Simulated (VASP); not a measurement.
# 1T-HfTe2 monolayer and its bilayer, part 3 of 8

What are the lattice, gap and band positions of 1T-HfTe2 monolayer, and what does a second sheet change?

VASP 6.6.1, plane waves and PAW; the level of theory is named at each step.

So far. Step 2 (Relaxing the monolayer): The run ended after 5 ionic steps, 0.031 eV below its first step, once forces and stress met EDIFFG = -0.015. Step 3 (A second relaxation): The start already met the threshold, so nothing moved.

## Step 4: Potential and states of the slab

Level of this step: r2SCAN with rVV10; plane waves and PAW (Hf, Te) (VASP).

A static run writes the electrostatic potential without exchange and correlation (LVHAR), which is flat in the vacuum and gives the level to count from. The dipole correction cancels the field that unlike faces would set up across the vacuum.

INCAR reads:

```
SYSTEM = HfTe2
PREC = Normal
ENCUT = 350
EDIFF = 1E-06
NELM = 120
ISMEAR = 0
SIGMA = 0.03
LREAL = .FALSE.
ALGO = Normal
METAGGA = R2SCAN
LUSE_VDW = .TRUE.
IVDW_NL = 2
BPARAM = 11.95
CPARAM = 0.0093
LASPH = .TRUE.
NBANDS = 14
LORBIT = 11
LWAVE = .FALSE.
LCHARG = .TRUE.
IDIPOL = 3
LDIPOL = .TRUE.
DIPOL = 0.5 0.5 0.5
LVHAR = .TRUE.
LVACPOTAV = .TRUE.
NEDOS = 1500
LELF = .TRUE.
```

POSCAR reads:

```
HfTe2
1.0
    3.9548727470      0.0000000000      0.0000000000
   -1.9774363735      3.4250202676      0.0000000000
    0.0000000000      0.0000000000     22.0000000000
Hf Te
1 2
Direct
    0.0000000000      0.0000000000      0.5000000000
    0.3333333333      0.6666666667      0.4206639257
    0.6666666667      0.3333333333      0.5793360743
```

KPOINTS reads:

```
Automatic mesh
0
Gamma
9 9 1
0 0 0
```

KPOINTS_OPT reads:

```
Line mode
14
Line-mode
Reciprocal
  0.00000000   0.00000000   0.00000000 GAMMA
  0.50000000   0.00000000   0.00000000 M

  0.50000000   0.00000000   0.00000000 M
  0.33333333   0.33333333   0.00000000 K

  0.33333333   0.33333333   0.00000000 K
  0.00000000   0.00000000   0.00000000 GAMMA
```

Potentials, in the order of the species: Hf and Te (PBE family, release 64).

On the command line:

```sh
$ mpirun -np 4 vasp_std
```

Log:

```text
[banner, memory and clock lines left out]
running    4 mpi-ranks, on    1 nodes
 distrk:  each k-point on    4 cores,    1 groups
 distr:  one band on    1 cores,    4 groups

 POSCAR found type information on POSCAR HfTe
 POSCAR found :  2 types and       3 ions
 [... a notice as in an earlier step ...]

 [... a notice as in an earlier step ...]

 LDA part: xc-table for (None), standard interpolation
|                                                                             |
|           W    W    AA    RRRRR   N    N  II  N    N   GGGG   !!!           |
|           W    W   A  A   R    R  NN   N  II  NN   N  G    G  !!!           |
|           W    W  A    A  R    R  N N  N  II  N N  N  G       !!!           |
|           W WW W  AAAAAA  RRRRR   N  N N  II  N  N N  G  GGG   !            |
|           WW  WW  A    A  R   R   N   NN  II  N   NN  G    G                |
|           W    W  A    A  R    R  N    N  II  N    N   GGGG   !!!           |
|                                                                             |
|     The number of bands has been changed from the values supplied in        |
|     The orbitals not found in the WAVECAR file will be initialized with     |
|     random numbers, which is usually adequate. For correlated               |
|     calculations, however, you should redo the groundstate calculation.     |
|     I found NBANDS = 14. Now, NBANDS = 16.                                  |
|                                                                             |

 POSCAR, INCAR and KPOINTS ok, starting setup
 FFT: planning ... GRIDC
 FFT: planning ... GRID_SOFT
 FFT: planning ... GRID
 WAVECAR not read
 entering main loop
       N       E                     dE             d eps       ncg     rms          rms(c)
Total rVV10 correction in eV:      0.6494609    27.5543061
DAV:   1    -0.770070446270E+01   -0.77007E+01   -0.37840E+03   384   0.511E+02
DAV:   2    -0.920122358877E+02   -0.84312E+02   -0.76561E+02   632   0.104E+02
DAV:   3    -0.998108319604E+02   -0.77986E+01   -0.76751E+01   560   0.375E+01
DAV:   4    -0.100029681610E+03   -0.21885E+00   -0.21852E+00   552   0.763E+00
DAV:   5    -0.100035250606E+03   -0.55690E-02   -0.55687E-02   600   0.127E+00    0.103E+01
Total rVV10 correction in eV:      0.6521747    27.5547641
DAV:   6    -0.981440197265E+02    0.18912E+01   -0.13106E+00   520   0.668E+00    0.806E+00
Total rVV10 correction in eV:      0.6483003    27.5559484
DAV:   7    -0.981631369469E+02   -0.19117E-01   -0.38268E-01   496   0.334E+00    0.235E+00
Total rVV10 correction in eV:      0.6489373    27.5566302
DAV:   8    -0.981684137833E+02   -0.52768E-02   -0.56143E-02   552   0.117E+00    0.977E-01
Total rVV10 correction in eV:      0.6509680    27.5568628
DAV:   9    -0.981709312739E+02   -0.25175E-02   -0.59082E-03   600   0.408E-01    0.271E-01
Total rVV10 correction in eV:      0.6521811    27.5567080
DAV:  10    -0.981716475074E+02   -0.71623E-03   -0.62821E-04   520   0.151E-01    0.134E-01
Total rVV10 correction in eV:      0.6530564    27.5564623
DAV:  11    -0.981723142681E+02   -0.66676E-03   -0.40970E-04   448   0.111E-01    0.327E-02
Total rVV10 correction in eV:      0.6539469    27.5560961
DAV:  12    -0.981729946063E+02   -0.68034E-03   -0.28773E-04   448   0.896E-02    0.451E-02
Total rVV10 correction in eV:      0.6551789    27.5551979
DAV:  13    -0.981740247602E+02   -0.10302E-02   -0.55696E-04   440   0.118E-01    0.295E-02
Total rVV10 correction in eV:      0.6553631    27.5550559
DAV:  14    -0.981741182645E+02   -0.93504E-04   -0.13969E-05   480   0.214E-02    0.176E-02
Total rVV10 correction in eV:      0.6557817    27.5546064
DAV:  15    -0.981743696360E+02   -0.25137E-03   -0.90247E-05   400   0.500E-02    0.533E-03
Total rVV10 correction in eV:      0.6559045    27.5544733
DAV:  16    -0.981744739587E+02   -0.10432E-03   -0.13082E-05   480   0.185E-02    0.335E-03
Total rVV10 correction in eV:      0.6559647    27.5543472
DAV:  17    -0.981745824634E+02   -0.10850E-03   -0.23002E-05   520   0.214E-02    0.171E-03
Total rVV10 correction in eV:      0.6559493    27.5543022
DAV:  18    -0.981746237224E+02   -0.41259E-04   -0.78280E-06   520   0.106E-02    0.921E-04
Total rVV10 correction in eV:      0.6559442    27.5543025
DAV:  19    -0.981746290012E+02   -0.52788E-05   -0.58671E-07   440   0.523E-03    0.373E-04
Total rVV10 correction in eV:      0.6559412    27.5543052
DAV:  20    -0.981746294564E+02   -0.45514E-06   -0.31330E-07   408   0.488E-03
|                                                                             |
|           W    W    AA    RRRRR   N    N  II  N    N   GGGG   !!!           |
|           W    W   A  A   R    R  NN   N  II  NN   N  G    G  !!!           |
|           W    W  A    A  R    R  N N  N  II  N N  N  G       !!!           |
|           W WW W  AAAAAA  RRRRR   N  N N  II  N  N N  G  GGG   !            |
|           WW  WW  A    A  R   R   N   NN  II  N   NN  G    G                |
|           W    W  A    A  R    R  N    N  II  N    N   GGGG   !!!           |
|                                                                             |
|     Did not find any points to average over, which means that no vacuum     |
|     field-free region was found. Please increase the size of  your cell     |
|     in the dimension of the dipole correction to obtain accurate            |
|     workfunction values.                                                    |
|                                                                             |

Total rVV10 correction in eV:      0.6559379    27.5543067
Total rVV10 correction in eV:      0.6559402    27.5543088
   1 F= -.98174629E+02 E0= -.98174058E+02  d E =-.114268E-02
 Start KPOINTS_OPT (optional k-point list driver)
k-point batch [1-12\42]
       N       E                     dE             ncg
DAV:   1    -0.183575388998E+03   -0.19176E+04      384
DAV:   2    -0.113584842893E+04   -0.95227E+03      656
DAV:   3    -0.123388932241E+04   -0.98041E+02      536
DAV:   4    -0.123710643659E+04   -0.32171E+01      528
DAV:   5    -0.123719953101E+04   -0.93094E-01      576
DAV:   6    -0.123720176973E+04   -0.22387E-02      544
DAV:   7    -0.123720181275E+04   -0.43022E-04      592
DAV:   8    -0.123720181349E+04   -0.73429E-06      424
[...]
k-point batch [37-42\42]
       N       E                     dE             ncg
DAV:   1     0.174560395127E+04   -0.38169E+03      192
DAV:   2     0.129692264880E+04   -0.44868E+03      312
DAV:   3     0.124549167916E+04   -0.51431E+02      272
DAV:   4     0.124388676186E+04   -0.16049E+01      272
DAV:   5     0.124384236616E+04   -0.44396E-01      288
DAV:   6     0.124384167483E+04   -0.69132E-03      280
DAV:   7     0.124384165177E+04   -0.23063E-04      296
DAV:   8     0.124384165121E+04   -0.56239E-06      248
```

Elapsed: 40 s, on 4 MPI ranks of Intel Xeon 6975P-C (Granite Rapids), shared host; peak memory 0.76 GiB.

OUTCAR, selected parts (step 4):

```text
The static configuration has the point symmetry D_3d.

 Found     12 irreducible k-points:

   k-points           NKPTS =     12   k-points in BZ     NKDIM =     12   number of bands    NBANDS=     16

   NELECT =      16.0000    total number of electrons

 E-fermi :  -1.6389

 k-point     1 :       0.0000    0.0000    0.0000
  band No.  band energies     occupation
    ...
      2     -13.2239      2.00000
      3      -6.4607      2.00000
      4      -4.1351      2.00000
      5      -4.1351      2.00000
      6      -3.3212      2.00000
      7      -1.5271      0.00000
      8      -1.5271      0.00000
      9      -0.7927      0.00000
     10      -0.7927      0.00000
     11      -0.5724      0.00000
    ...

 k-point     2 :       0.1111    0.0000    0.0000
  band No.  band energies     occupation
    ...
      4      -4.6095      2.00000
      5      -4.0999      2.00000
      6      -2.9988      2.00000
      7      -2.6910      2.00000
      8      -2.0766      2.00000
      9      -0.8121      0.00000
     10      -0.2328      0.00000
     11      -0.0869      0.00000
     12       1.9103      0.00000
     13       2.4252      0.00000
    ...

  Total        0.0351609      0.0351609     -0.0226810      0.0000000      0.0000000      0.0000000
  in kB        0.1890396      0.1890396     -0.1219425      0.0000000      0.0000000      0.0000000
  external PRESSURE =       0.0853789 kB  Pullay stress =       0.0000000 kB

 POSITION                                       TOTAL-FORCE (eV/Angst)
 -----------------------------------------------------------------------------------
      0.00000      0.00000     11.00000         0.000000      0.000000      0.000000
     -0.00000      2.28335      9.25461         0.000000      0.000000     -0.003024
      1.97744      1.14167     12.74539        -0.000000      0.000000      0.003024
 -----------------------------------------------------------------------------------
    total drift:                                0.000000      0.000000      0.000000

  FREE ENERGIE OF THE ION-ELECTRON SYSTEM (eV)
  ---------------------------------------------------
  free  energy   TOTEN  =       -98.1746294564 eV

  energy  without entropy=      -98.1734867721  energy(sigma->0) =      -98.17405811

 vacuum level on the upper side and lower side of the slab         3.148         3.148

[... 9 parts as in an earlier step ...]

[... 5 further parts left out ...]
```

This step gave:

```
vacuum levels                              : 3.148, 3.148 eV
work functions of the upper and lower face : 4.787, 4.787 eV
```

Electronic bands along the path, in eV, zero at the Fermi level; # counts the bands kept:

```csv
point,#3,#4,#5,#6,#7,#8,#9,#10
Γ,-2.50,-1.68,0.11,0.11,0.85,0.85,1.07,4.22
0.46 of the way,-2.75,-2.42,-1.30,-1.07,0.46,2.00,2.08,3.28
M,-2.92,-2.62,-2.15,-1.39,-0.01,2.41,2.55,3.77
0.46 of the way,-2.95,-2.81,-2.48,-2.20,0.82,2.38,2.39,3.57
K,-4.04,-2.85,-2.52,-2.52,1.56,2.13,2.13,3.78
0.54 of the way,-3.08,-2.40,-1.87,-1.25,0.99,1.51,2.45,3.21
Γ,-2.50,-1.68,0.11,0.11,0.85,0.85,1.07,4.22
```

Of the projections kept (Hf, Te), the largest for each band there; the rest of the weight can lie on other orbitals:

```csv
point,#3,#4,#5,#6,#7,#8,#9,#10
Γ,Hf 0.58,Te 0.93,Te 0.94,Te 0.94,Hf 0.96,Hf 0.96,Hf 0.89,Hf 0.54
M,Te 0.57,Hf 0.51,Te 0.84,Te 0.84,Hf 0.84,Hf 0.99,Hf 0.98,Hf 0.72
K,Te 0.62,Te 0.78,Te 0.65,Te 0.65,Hf 0.97,Hf 0.85,Hf 0.85,Hf 0.81
Γ,Hf 0.58,Te 0.93,Te 0.94,Te 0.94,Hf 0.96,Hf 0.96,Hf 0.89,Hf 0.54
```

Zero at the Fermi level. Table of planar average of the electrostatic potential by height:

| height (Å) | planar average of the electrostatic potential (eV) |
| --- | --- |
| 0 | 4.79 |
| 1 | 4.79 |
| 2 | 4.79 |
| 3 | 4.79 |
| 4 | 4.79 |
| 5 | 4.79 |
| 6 | 4.78 |
| 7 | 4.70 |
| 8 | 3.26 |
| 9 | -12.0 |
| 10 | -6.01 |
| 11 | -6.25 |
| 12 | -6.01 |
| 13 | -12.0 |
| 14 | 3.26 |
| 15 | 4.70 |
| 16 | 4.78 |
| 17 | 4.79 |
| 18 | 4.79 |
| 19 | 4.79 |
| 20 | 4.79 |
| 21 | 4.79 |

Density of states in the PAW spheres, an atom over height of the layer and energy from the Fermi level.

Ten even steps from '_' (0.00 states/eV) to '@' (1.38 states/eV), each cell a mean:
```
__--__
__--__
______
______
==::==
::..::
++--++
==**==
**@@**
--++--
..::..
--==--
------
..::..
......
______
______
______
______
______
______
______
```
Columns: height of the layer (Å) from 9.3 to 12.7; rows upwards: energy from the Fermi level (eV) from -7.9 to 0.5.

Valence density in the ca plane at fractional y = 0.000, with atoms of Hf within 0.2 Å of it. It is the smooth field of the valence electrons, not physical close to the nuclei.

Values in e/Å³, 6 rows by 16 columns, each cell a mean:
```
0.00 0.00 0.00 0.00 0.00 0.01 0.03 0.10 0.18 0.19 0.12 0.05 0.01 0.00 0.00 0.00
0.00 0.00 0.00 0.00 0.00 0.01 0.08 0.21 0.18 0.17 0.21 0.11 0.02 0.00 0.00 0.00
0.00 0.00 0.00 0.00 0.00 0.02 0.15 0.31 0.18 0.15 0.30 0.20 0.03 0.00 0.00 0.00
0.00 0.00 0.00 0.00 0.00 0.02 0.14 0.29 0.18 0.15 0.28 0.18 0.03 0.00 0.00 0.00
0.00 0.00 0.00 0.00 0.00 0.01 0.06 0.17 0.19 0.18 0.18 0.09 0.01 0.00 0.00 0.00
0.00 0.00 0.00 0.00 0.00 0.00 0.03 0.09 0.16 0.18 0.10 0.04 0.01 0.00 0.00 0.00
```
Columns run along c (16.0 Å, from fractional 0.10 to 0.82 of the cell), rows up along a (4.0 Å). Atoms in or near the plane, at fractional coordinates: Hf at (0.50, 0.00).

ELF in the ca plane at fractional y = 0.000, with atoms of Hf within 0.2 Å of it. It is the smooth field of the valence electrons, not physical close to the nuclei.

Ten even steps from '0' (0.00) to '9' (0.82), each cell a mean:
```
00000000000000000001110000001111000000000000
00000000000000000134553200134543210000000000
00000000000000013578887410368887542000000000
00000000000000246899998632589999874200000000
00000000000001358999998643689999986310000000
00000000000000257999998633689999985310000000
00000000000000125788998511478998753100000000
00000000000000001356765200246765321000000000
00000000000000000012321100012321100000000000
00000000000000000001100000000110000000000000
```
Columns run along c (16.0 Å, from fractional 0.10 to 0.82 of the cell), rows up along a (4.0 Å). Atoms in or near the plane, at fractional coordinates: Hf at (0.50, 0.00).

The map of layer states is cut here 0.5 eV above the Fermi level, so it leaves out the states above that.

The vacuum level lies 4.79 eV above the Fermi level at the upper face; both faces agree, as the slab has next to no dipole.

The program found no field-free point at its default tolerance, but its printed level agrees with the flat part of the planar average.

On this mesh the fine structure of the density of states is sampling noise, and high empty states may be cut by the number of bands.

(Continued in part 4 of 8.)

[Lines on the potential files, build, host, timing and source positions are cut from VASP's logs without a mark.]

[Logs are printed without paths, hosts, clocks, repeated set-up lines and the standing remarks that a program may print on its own settings, such as how far it seeks lower states.]

[Hosts, paths, dates, database ids (printed as entryN), source tags and the programs' standing remarks are cut or masked in the printed files.]

[Runs that stopped without an error message from VASP are left out.]

[In band tables of VASP the shares of atoms and orbitals are scaled to a sum of 1 inside the atoms' spheres.]
